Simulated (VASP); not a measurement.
Input:

```
CELL_PARAMETERS angstrom
      0.00000     2.67500     2.67500
      2.67500     0.00000     2.67500
      2.67500     2.67500     0.00000
ATOMIC_POSITIONS crystal
  K  0.00000 0.00000 0.00000
  F  0.50000 0.50000 0.50000
```

Level of theory: eigenvalue-self-consistent GW0 on PBE orbitals, VASP's PBE PAW potentials (set 64) (plane waves; VASP). Settings: PREC = Normal, 500 eV cut-off, 4×4×4 Γ-centred mesh, Gaussian smearing of 0.010 eV, potentials K_sv_GW F_GW_new.

The mesh is coarse and the basis finite, so the quasiparticle values are not converged.

Q: The job: KF (rock salt), 2 atoms, evGW0@PBE, GW step (160 bands, 64 frequency points, 200 eV response cut-off, 4 GW iterations), 500 eV, 4×4×4 Γ-centred mesh. Roughly how much core time does it take on a busy server core?

A: About 20 core-minutes (one run on a shared machine, a rough figure). It had 8 irreducible k-points, 160 bands, up to 982 plane waves and 4 GW iterations.

The compound is KF in the rock salt structure. The cell was not relaxed at this level. The k-mesh is coarse (spacing up to 0.51 per Å, 2π included), so the numbers may not be converged in it.
